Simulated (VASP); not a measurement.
# Si₈C₇: saddle point by the improved dimer method

Si₈C₇, defect, 15 atoms in the cell. PBE, improved dimer method; PAW potentials Si, C (PBE set).

Path: a C atom hops into a neighbouring C vacancy; Atoms free in the vibrations (from 0): 2, 3, 4, 7, 8.

## Input

INCAR.step1:
```
SYSTEM = Si8C7
PREC = Accurate
ENCUT = 400
EDIFF = 1E-7
ISMEAR = 0
SIGMA = 0.05
LREAL = .FALSE.
LASPH = .TRUE.
NELM = 100
ALGO = Normal
LWAVE = .FALSE.
LCHARG = .FALSE.
ISYM = 0
KPAR = 8
IBRION = 2
NSW = 100
ISIF = 2
EDIFFG = -0.005
POTIM = 0.5
```

INCAR.step2, as INCAR.step1 but for:
```
- EDIFF = 1E-7
- EDIFFG = -0.005
+ EDIFF = 1E-6
+ EDIFFG = -0.02
```

INCAR.step3, as INCAR.step2 but for:
```
- IBRION = 2
- NSW = 100
- ISIF = 2
- POTIM = 0.5
+ IBRION = 44
+ NSW = 300
```

INCAR.step4, as INCAR.step3 but for:
```
- EDIFF = 1E-6
- IBRION = 44
- NSW = 300
- EDIFFG = -0.02
+ EDIFF = 1E-7
+ IBRION = 5
+ NFREE = 2
+ POTIM = 0.015
+ NSW = 1
```

KPOINTS:
```
k-points
0
Gamma
  3 3 3
```

POSCAR.step1:
```
Si8C7
1.0
    0.0000000000      4.3580000000      4.3580000000
    4.3580000000      0.0000000000      4.3580000000
    4.3580000000      4.3580000000      0.0000000000
Si C
8 7
Direct
    0.0000000000      0.0000000000      0.0000000000
    0.0000000000      0.0000000000      0.5000000000
    0.0000000000      0.5000000000      0.0000000000
    0.0000000000      0.5000000000      0.5000000000
    0.5000000000      0.0000000000      0.0000000000
    0.5000000000      0.0000000000      0.5000000000
    0.5000000000      0.5000000000      0.0000000000
    0.5000000000      0.5000000000      0.5000000000
    0.3750000000      0.3750000000      0.8750000000
    0.3750000000      0.8750000000      0.3750000000
    0.3750000000      0.8750000000      0.8750000000
    0.8750000000      0.3750000000      0.3750000000
    0.8750000000      0.3750000000      0.8750000000
    0.8750000000      0.8750000000      0.3750000000
    0.8750000000      0.8750000000      0.8750000000
```

POSCAR.step2:
```
Si8C7
1.0
    0.0000000000      4.3580000000      4.3580000000
    4.3580000000      0.0000000000      4.3580000000
    4.3580000000      4.3580000000      0.0000000000
Si C
8 7
Direct
    0.0000000000      0.0000000000      0.0000000000
    0.0000000000      0.0000000000      0.5000000000
    0.0000000000      0.5000000000      0.0000000000
    0.0000000000      0.5000000000      0.5000000000
    0.5000000000      0.0000000000      0.0000000000
    0.5000000000      0.0000000000      0.5000000000
    0.5000000000      0.5000000000      0.0000000000
    0.5000000000      0.5000000000      0.5000000000
    0.3750000000      0.3750000000      1.3750000000
    0.3750000000      0.8750000000      0.3750000000
    0.3750000000      0.8750000000      0.8750000000
    0.8750000000      0.3750000000      0.3750000000
    0.8750000000      0.3750000000      0.8750000000
    0.8750000000      0.8750000000      0.3750000000
    0.8750000000      0.8750000000      0.8750000000
```

POSCAR.step3:
```
Si8C7                                   
1.0
    0.0000000000      4.3580000000      4.3580000000
    4.3580000000      0.0000000000      4.3580000000
    4.3580000000      4.3580000000      0.0000000000
Si C
8 7
Direct
    0.9872600482      1.0083534353      1.0177094629
    0.9996489364      0.9987092116      0.5153488651
    0.9930220305      0.4985268811      1.0193499478
    0.9829874188      0.5109480554      0.5244156865
    0.5013023611      0.9893673465      1.0227885785
    0.5061015714      0.9883498513      0.5162137763
    0.4950369943      0.5003751072      1.0192999999
    0.5373366973      0.5419100395      0.4820933845
    0.3565125267      0.3542913868      0.6620782068
    0.3692377273      0.8932243978      0.3845350449
    0.3771509338      0.8627159297      0.8939168367
    0.8913944596      0.3695296340      0.3880232442
    0.8686996386      0.3627275220      0.8966938110
    0.8834176800      0.8741537688      0.3855089867
    0.8759423097      0.8784987951      0.8853292000

    0.0498623322      0.0498623177      0.0000912784
    0.0477150976      0.0477150715      0.0000912612
    0.0488194085      0.0487580441     -0.0011956272
    0.0485448642      0.0490325773      0.0012262064
    0.0487579972      0.0488193795     -0.0011955995
    0.0490325893      0.0485448660      0.0012262218
    0.0501368579      0.0501368705     -0.0001219026
    0.0474405386      0.0474406149     -0.0001218686
   -0.6830419731     -0.6830419705     -0.0000382022
    0.0537048762      0.0536666739      0.0000000170
    0.0439107408      0.0438725565      0.0000000057
    0.0536666873      0.0537048834     -0.0000000108
    0.0438725386      0.0439107297     -0.0000000074
    0.0487887294      0.0487886950     -0.0048779678
    0.0487887151      0.0487886907      0.0049161958
```

POSCAR.step4:
```
Si8C7
1.0
    0.0000000000      4.3580000000      4.3580000000
    4.3580000000      0.0000000000      4.3580000000
    4.3580000000      4.3580000000      0.0000000000
Si C
8 7
Selective dynamics
Direct
    0.9875886844      0.9880934422      0.0289419187  F F F
    0.0084437659      0.0088963511      0.5058495186  F F F
    0.0112259872      0.4948010000      0.9871060684  T T T
    0.0047084499      0.4898860572      0.5414246481  T T T
    0.4941521189      0.0119907210      0.9868772544  T T T
    0.4899447729      0.0041504316      0.5412243532  F F F
    0.4904605905      0.4910327631      0.9626267028  F F F
    0.5482610647      0.5486513755      0.5189946526  T T T
    0.3407455259      0.3419645460      0.6988860012  T T T
    0.3807401484      0.9114897618      0.3648350022  F F F
    0.3589977464      0.8508747886      0.9140488467  F F F
    0.9111708133      0.3811512190      0.3650701850  F F F
    0.8502698835      0.3595507767      0.9142611137  F F F
    0.8729613638      0.8731010116      0.4040195482  F F F
    0.8753804181      0.8760471170      0.8791392181  F F F
```

POSCAR.step5:
```
Si8C7
1.0
    0.0000000000      4.3580000000      4.3580000000
    4.3580000000      0.0000000000      4.3580000000
    4.3580000000      4.3580000000      0.0000000000
Si C
8 7
Selective dynamics
Direct
    0.9998010294      0.9998010317      0.9998010388  F F F
    0.9998010358      0.9998010286      0.5005969045  F F F
    0.9998010323      0.5005969057      0.9998010300  T T T
    0.9992467249      0.5002510915      0.5002510886  T T T
    0.5005969072      0.9998010322      0.9998010372  T T T
    0.5002510921      0.9992467269      0.5002510852  F F F
    0.5002510945      0.5002510916      0.9992467181  F F F
    0.5002510817      0.5002510897      0.5002510803  T T T
    0.3733336359      0.3733336344      0.8766663651  T T T
    0.3733336435      0.8766663585      0.3733336378  F F F
    0.3733336403      0.8766663637      0.8766663675  F F F
    0.8766663582      0.3733336401      0.3733336362  F F F
    0.8766663618      0.3733336388      0.8766663659  F F F
    0.8766663631      0.8766663627      0.3733336380  F F F
    0.8749999993      0.8750000042      0.8750000067  F F F
```

Commands (each step's output is kept before the next begins):
```
cat potpaw_PBE.64/Si/POTCAR potpaw_PBE.64/C/POTCAR > POTCAR
cp INCAR.step1 INCAR
cp POSCAR.step1 POSCAR
mpirun -np 8 vasp_std > vasp.out
cp INCAR.step2 INCAR
cp POSCAR.step2 POSCAR
mpirun -np 8 vasp_std > vasp.out
# the block under the positions in POSCAR is the starting axis: the straight line between the two relaxed ends
cp INCAR.step3 INCAR
cp POSCAR.step3 POSCAR
mpirun -np 8 vasp_std > vasp.out
# POSCAR: the saddle point
cp INCAR.step4 INCAR
cp POSCAR.step4 POSCAR
mpirun -np 8 vasp_std > vasp.out
# POSCAR: the relaxed minimum
cp POSCAR.step5 POSCAR
mpirun -np 8 vasp_std > vasp.out
```

## Result

- Barrier (eV): 3.424
- Barrier with zero-point energies (eV): 3.352
- Imaginary frequency (cm⁻¹): 257
- Imaginary modes at the saddle: 1
- Attempt frequency (THz): 61.2
- Force evaluations of the dimer: 101
- Largest force left (eV/Å): 0.0181
- Ionic steps, all stages: 174
- Electronic steps, all stages: 1067

Vibrations (cm⁻¹; a negative value is imaginary):

| Mode | Minimum | Saddle |
|---|---|---|
| 1 | 795 | 882 |
| 2 | 782 | 526 |
| 3 | 682 | 492 |
| 4 | 549 | 489 |
| 5 | 516 | 458 |
| 6 | 485 | 442 |
| 7 | 466 | 436 |
| 8 | 462 | 430 |
| 9 | 433 | 405 |
| 10 | 421 | 377 |
| 11 | 412 | 324 |
| 12 | 333 | 304 |
| 13 | 329 | 264 |
| 14 | 303 | 184 |
| 15 | 202 | -257 |

Harmonic rate, classical:

| Temperature (K) | Jumps per second |
|---|---|
| 300 | 1.9e-44 |
| 600 | 1.1e-15 |
| 900 | 4.1e-06 |

The cell is SiC (16 atoms) with one C atom missing.

Limits: the cell holds 15 atoms, so the vacancy or interstitial meets its own images and the barrier isn't that of a lone defect; the attempt frequency counts five atoms alone, the hopping one and four around it, while all others are held.

VASP 6.6.1 took 1217 s on 8 cores (AMD EPYC 9R45 (Zen 5)), a shared host.
